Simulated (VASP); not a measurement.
Write an ASE script for VASP 6.6.1 that does the following.

| Property | Result |
| --- | --- |
| Task | density of states |
| Functional | SCAN |
| Potentials or basis | VASP PAW PBE potentials, release 64 (Cd, Ni) |
| Cutoff | 520 eV |
| k mesh | 7 × 7 × 7 |
| Occupations | methfessel-paxton, width 0.2 eV |
| Spin | collinear spin, ferromagnetic start |
| Starting moments | [0.0, 0.0, 1.0] μB |
| Hubbard terms | Ni d U = 3 eV, J = 0.5 eV |
| LDAUTYPE | 2 |
| Hund's J | 0.5 |
| Further INCAR settings | ALGO = Normal; EDIFF = 1.00e-07; NBANDS = 28 |

The structure of Cd2Ni lies in POSCAR:

```
Cd2Ni
1.0
    2.2586202200      1.3040149900      3.4438874300
   -2.2586202200      1.3040149900      3.4438874300
    0.0000000000     -2.6080299800      3.4438874300
Cd Ni
2 1
Direct
    0.0595662400      0.0595662400      0.0595662400
    0.3764477100      0.3764477100      0.3764477100
    0.7703181200      0.7703181200      0.7703181200
```

The cell was built by a generator and needn't be a form met in nature.

These files were run (other wordings do the same):

run.py

```python
from ase.calculators.vasp import Vasp
from ase.dft.dos import DOS
from ase.io import read

atoms = read('POSCAR')
atoms.set_initial_magnetic_moments([0.0, 0.0, 1.0])
calc = Vasp(
    directory='calc',
    xc='scan',
    pp='PBE',
    setups='recommended',
    prec='Accurate',
    encut=520,
    ediff=1e-07,
    ismear=1,
    sigma=0.2,
    lreal=False,
    lasph=True,
    nelm=150,
    algo='Normal',
    isif=2,
    lwave=False,
    lcharg=False,
    ispin=2,
    lorbit=11,
    lmaxmix=4,
    ldautype=2,
    ldauprint=1,
    lmixtau=True,
    ldau_luj={'Ni': {'L': 2, 'U': 3, 'J': 0.5}},
    kpts=[7, 7, 7],
    gamma=True,
    nbands=28,
)
atoms.calc = calc

print('energy (eV):', atoms.get_potential_energy())
print('free energy (eV):', atoms.get_potential_energy(force_consistent=True))
print('forces (eV/A):')
print(atoms.get_forces())
print('stress (eV/A^3, Voigt):', atoms.get_stress())
print('Fermi level (eV):', calc.get_fermi_level())
print('moment (muB):', atoms.get_magnetic_moment())
print('site moments (muB):', atoms.get_magnetic_moments())
dos = DOS(calc, width=0.1, window=(-10, 10), npts=301)
print('E - E_F (eV), DOS (1/eV)')
for e, g in zip(dos.get_energies(), dos.get_dos()):
    print(f'{e:8.3f} {g:10.4f}')
```

Potentials or basis: VASP PAW PBE potentials, release 64 (Cd, Ni).

The run is started by

```bash
$ python run.py
```

Results of the run:

```yaml
Pressure: 2.3 GPa
Largest_force: 0.158 eV/Å
Band_gap_on_the_k_mesh: none (metal or under the smearing width)
Net_moment: 0.00 μB per cell
Valence_electrons_inside_the_program's_atomic_spheres: Cd 10.46, 10.44; Ni 9.27
```

Caveat: the PAW data sets were made with another functional, which shifts forces and pressure a little; the U is typed as a test and isn't derived for this compound.

Run time: 6.4 min on 1 thread of Intel(R) Xeon(R) Platinum 8259CL CPU @ 2.50GHz (Skylake/Cascade Lake), with other jobs on the host, peak memory 0.29 GiB.
